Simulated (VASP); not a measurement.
A convergence study with VASP on PtSe2 (atoms displaced from the space group 164 structure): a few settings are varied, all else stays as given below, so the limit is that of these other settings. The cell's lengths are 1 % over those of the tabulated start and one atom is moved, so it is off equilibrium.

```
CELL_PARAMETERS angstrom
      1.88365    -3.26258     0.00000
      1.88365     3.26258     0.00000
      0.00000     0.00000     5.13080
ATOMIC_POSITIONS crystal
  Pt 0.00000 0.00000 0.00000
  Se 0.33333 0.66667 0.25500
  Se 0.68275 0.34942 0.74500
```

The numbers are results of PBE GGA, VASP's PBE PAW potentials (set 64) (plane waves; VASP), not measurements. The last row used: LREAL = Auto, 600 eV cut-off, 6×6×4 Γ-centred mesh, Gaussian smearing of 0.050 eV, potentials Pt Se.

```
setting                                        E (eV/atom)  pressure (GPa)  largest force (eV/Å)  plane waves
---------------------------------------------  -----------  --------------  --------------------  -----------
ENCUT = 300, LREAL = .FALSE., PREC = Normal        -4.7484            0.95                 0.421          770
ENCUT = 400, LREAL = .FALSE., PREC = Normal        -4.7462            1.09                 0.421         1172
ENCUT = 500, LREAL = .FALSE., PREC = Normal        -4.7463            1.11                 0.422         1632
ENCUT = 600, LREAL = .FALSE., PREC = Normal        -4.7464            1.13                 0.422         2120
ENCUT = 500, LREAL = .FALSE., PREC = Accurate      -4.7463            1.11                 0.422         1632
ENCUT = 600, LREAL = .FALSE., PREC = Accurate      -4.7464            1.13                 0.422         2120
ENCUT = 300, LREAL = Auto, PREC = Normal           -4.7484            1.01                 0.423          770
ENCUT = 400, LREAL = Auto, PREC = Normal           -4.7468            1.17                 0.416         1172
ENCUT = 500, LREAL = Auto, PREC = Normal           -4.7471            1.21                 0.445         1632
ENCUT = 600, LREAL = Auto, PREC = Normal           -4.7472            1.17                 0.421         2120
ENCUT = 300, LREAL = Auto, PREC = Accurate         -4.7487            0.96                 0.421          770
ENCUT = 400, LREAL = Auto, PREC = Accurate         -4.7465            1.06                 0.421         1172
ENCUT = 500, LREAL = Auto, PREC = Accurate         -4.7466            1.11                 0.422         1632
ENCUT = 600, LREAL = Auto, PREC = Accurate         -4.7472            1.15                 0.421         2120
```

Left out are rungs that failed or repeat a setting and relaxations that didn't move; long series are thinned to 24 rows.

The compound is PtSe2 in the 1T layered structure. The cell was not relaxed at this level, it is distorted from the ideal structure.
